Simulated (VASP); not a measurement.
Method: r2SCAN meta-GGA, VASP's PBE PAW potentials (set 64) (plane waves; VASP).

The input files of a VASP run:

### KPOINTS
```
Automatic mesh
0
Gamma
12 12 8
0 0 0
```

### POSCAR
```
Zr
1.0
  1.6219689991  -2.8093326598   0.0000000000
  1.6219689991   2.8093326598   0.0000000000
  0.0000000000   0.0000000000   5.1505613470
Zr
2
Cart
  1.6219689991   0.9364460928   1.2876403368
  1.6219689991  -0.9364460928   3.8629210103
```

**INCAR**
```
# general
SYSTEM  = Zr
PREC    = Accurate
ENCUT   = 480
LREAL   = .False.
LASPH   = .True.

# electronic loop
EDIFF   = 1E-7
NELM    = 100
ALGO    = Normal
LMAXMIX = 4
LMIXTAU = .True.

# smearing
ISMEAR  = 1
SIGMA   = 0.1

# functional
METAGGA = R2SCAN

# ions
IBRION  = 2
NSW     = 40
ISIF    = 3
EDIFFG  = -0.01
PSTRESS = 20

# output
LWAVE   = .False.
LCHARG  = .False.
```

POTCAR, in this order: Zr_sv (PBE.64 set). Program: vasp_std.

Question: What does the run give for the energy per atom (σ→0), volume per atom, band gap (on the k-mesh)?

Answer: 
- energy per atom (σ→0) = -22.748 eV/atom
- band gap (on the k-mesh) = none (metal, semimetal or under 0.01 eV)
- volume per atom = 23.04 Å³/atom

### OSZICAR
```
...
DAV:   9    -0.454964951388E+02    0.60301E-05   -0.19236E-05  4632   0.261E-02    0.409E-03
DAV:  10    -0.454964846262E+02    0.10513E-04   -0.95453E-07  3320   0.109E-02    0.579E-03
DAV:  11    -0.454964931002E+02   -0.84740E-05   -0.53327E-06  3080   0.199E-02    0.578E-04
DAV:  12    -0.454964871063E+02    0.59939E-05   -0.22600E-07  2856   0.488E-03    0.675E-04
DAV:  13    -0.454964887852E+02   -0.16789E-05   -0.36110E-08  1624   0.205E-03    0.190E-04
DAV:  14    -0.454964886672E+02    0.11795E-06   -0.11278E-08  1600   0.940E-04    0.123E-04
DAV:  15    -0.454964886497E+02    0.17539E-07   -0.34627E-09  1560   0.572E-04
   3 F= -.44921244E+02 E0= -.44921655E+02  d E =-.503171E-02
```

The compound is Zr in the hcp structure. This run relaxes it under an external pressure of 2 GPa. F and E0 in the last line of OSZICAR include the pressure–volume term, while the energy per atom given above leaves it out. Symmetry was kept, so distortions that lower it aren't found.
